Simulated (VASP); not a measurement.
Method: rev-vdW-DF2, VASP's PBE PAW potentials (set 64) (plane waves; VASP).

VASP input:

### POSCAR
```
NiSi2
2.7208090
  0.0000000000   0.9999998277   0.9999998277
  0.9999998277   0.0000000000   0.9999998277
  0.9999998277   0.9999998277   0.0000000000
Si Ni
2 1
Cart
  0.4999999138   0.4999999138   0.4999999138
  1.4999997415   1.4999997415   1.4999997415
  0.0000000000   0.0000000000   0.0000000000
```

### INCAR
```
SYSTEM = NiSi2
PREC = Accurate
ENCUT = 520
EDIFF = 1E-7
NELM = 100
ALGO = Normal
LREAL = .FALSE.
LASPH = .TRUE.
ISMEAR = 0
SIGMA = 0.05
GGA = MK
PARAM1 = 0.1234568
PARAM2 = 0.7114
ZAB_VDW = -1.8867
LUSE_VDW = .TRUE.
AGGAC = 0.0
LMAXMIX = 4
LWAVE = .FALSE.
LCHARG = .FALSE.
LORBIT = 11
ICHARG = 11
```

**KPOINTS**
```
k-points along high-symmetry lines
15
Line-mode
Reciprocal
  0.000000   0.000000   0.000000 ! GAMMA
  0.500000   0.000000   0.500000 ! X

  0.500000   0.000000   0.500000 ! X
  0.625000   0.250000   0.625000 ! U

  0.375000   0.375000   0.750000 ! K
  0.000000   0.000000   0.000000 ! GAMMA

  0.000000   0.000000   0.000000 ! GAMMA
  0.500000   0.500000   0.500000 ! L

  0.500000   0.500000   0.500000 ! L
  0.500000   0.250000   0.750000 ! W

  0.500000   0.250000   0.750000 ! W
  0.500000   0.000000   0.500000 ! X
```

POTCAR, in this order: Si Ni (PBE.64 set). Program: vasp_std. Read from the step before: CHGCAR.

Output of the run:

**OSZICAR**
```
       N       E                     dE             d eps       ncg     rms          rms(c)
DAV:   1     0.741567986669E+02    0.74157E+02   -0.80070E+03  2348   0.141E+03
DAV:   2    -0.827564867101E+01   -0.82432E+02   -0.77984E+02  2415   0.253E+02
DAV:   3    -0.120227762524E+02   -0.37471E+01   -0.36181E+01  3067   0.587E+01
DAV:   4    -0.120894715549E+02   -0.66695E-01   -0.66590E-01  2781   0.700E+00
DAV:   5    -0.120913363943E+02   -0.18648E-02   -0.18645E-02  3016   0.121E+00
DAV:   6    -0.120914133582E+02   -0.76964E-04   -0.76963E-04  3396   0.217E-01
DAV:   7    -0.120914144920E+02   -0.11337E-05   -0.11336E-05  3099   0.211E-02
DAV:   8    -0.120914145227E+02   -0.30702E-07   -0.30804E-07  2447   0.287E-03
   1 F= -.12091415E+02 E0= -.12090592E+02  d E =-.164534E-02
```

### OUTCAR
```
 val. band max:       10.2217990572   @ k =   0.6161   0.2321   0.6161

 cond. band min:      10.2701202650   @ k =   0.3750   0.3750   0.7500



 k-point     1 :       0.0000    0.0000    0.0000
  band No.  band energies     occupation
      1      -3.5410      2.00000
      2       5.0195      2.00000
      3       5.0195      2.00000
      4       5.0195      2.00000
      5       6.6839      2.00000
      6       6.6839      2.00000
      7       9.6111      2.00000
      8      11.7751      0.00000
      9      11.7751      0.00000
     10      11.7751      0.00000
     11      12.4494      0.00000
     12      12.4494      0.00000
     13      12.4494      0.00000

 k-point     2 :       0.0357    0.0000    0.0357
  band No.  band energies     occupation
      1      -3.5162      2.00000
      2       4.9778      2.00000
      3       5.0217      2.00000
      4       5.0217      2.00000
      5       6.6694      2.00000
      6       6.6885      2.00000
      7       9.6104      2.00000
      8      11.3923      0.00000
      9      11.3923      0.00000
     10      11.8575      0.00000
     11      12.3392      0.00000
     12      12.8641      0.00000
     13      12.8641      0.00000

 k-point     3 :       0.0714    0.0000    0.0714
  band No.  band energies     occupation
      1      -3.4417      2.00000
      2       4.8591      2.00000
      3       5.0286      2.00000
      4       5.0286      2.00000
      5       6.6251      2.00000
      6       6.7022      2.00000
      7       9.6091      2.00000
      8      10.8277      0.00000
      9      10.8277      0.00000
     10      12.0006      0.00000
     11      12.0975      0.00000
     12      13.5186      0.00000
     13      13.5191      0.00000

 k-point     4 :       0.1071    0.0000    0.1071
  band No.  band energies     occupation
      1      -3.3178      2.00000
      2       4.6802      2.00000
      3       5.0409      2.00000
      4       5.0409      2.00000
...
```

The density is held fixed in this step, so its total energy and stress have no physical meaning. The result is a metal: the number of filled bands changes along the path. The "val. band max" and "cond. band min" are only the sampled levels just below and above the run's Fermi level, and their distance is no band gap.

The compound is NiSi2 in the fluorite structure. It was relaxed first. The run is not spin-polarised, so no magnetic state was tried.
